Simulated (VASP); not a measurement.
Calculation: vdW-DF-cx, VASP's PBE PAW potentials (set 64) (plane waves; VASP 6.6.1).

The input files of a VASP run:

### KPOINTS
```
Automatic mesh
0
G
4 4 4
0 0 0
```

**INCAR**
```
! general
SYSTEM    =  CsPbCl3
PREC      =  Accurate
ENCUT     =  520
LREAL     =  .False.
LASPH     =  .True.

! electronic loop
EDIFF     =  1E-6
NELM      =  100
ALGO      =  Normal
LMAXMIX   =  4

! smearing
ISMEAR    =  0
SIGMA     =  0.05

! functional
GGA       =  CX
LUSE_VDW  =  .True.
AGGAC     =  0.0

! ions
IBRION    =  2
NSW       =  60
ISIF      =  3
EDIFFG    =  -0.02

! output
LWAVE     =  .False.
LCHARG    =  .False.
```

POSCAR:
```
CsPbCl3
1.0
  5.6100000000   0.0000000000   0.0000000000
  0.0000000000   5.6100000000   0.0000000000
  0.0000000000   0.0000000000   5.6100000000
Cs Pb Cl
1 1 3
direct
  0.0000000000   0.0000000000   0.0000000000
  0.5000000000   0.5000000000   0.5000000000
  0.5000000000   0.0000000000   0.5000000000
  0.0000000000   0.5000000000   0.5000000000
  0.5000000000   0.5000000000   0.0000000000
```

POTCAR, in this order: Cs_sv Pb_d Cl (PBE.64 set). Program: vasp_std.

### Question
What will the output report for the number of irreducible k-points (NKPTS), largest plane-wave count, number of space-group operations, FFT grid (NGX, NGY, NGZ)?

### Answer

- number of irreducible k-points (NKPTS): 10
- largest plane-wave count: 4780
- number of space-group operations: 48
- FFT grid (NGX, NGY, NGZ): 42 × 42 × 42

The compound is CsPbCl3 in the cubic perovskite structure, the ideal cubic form; the compound distorts at low or room temperature. This run relaxes it. Symmetry was kept, so distortions that lower it aren't found.
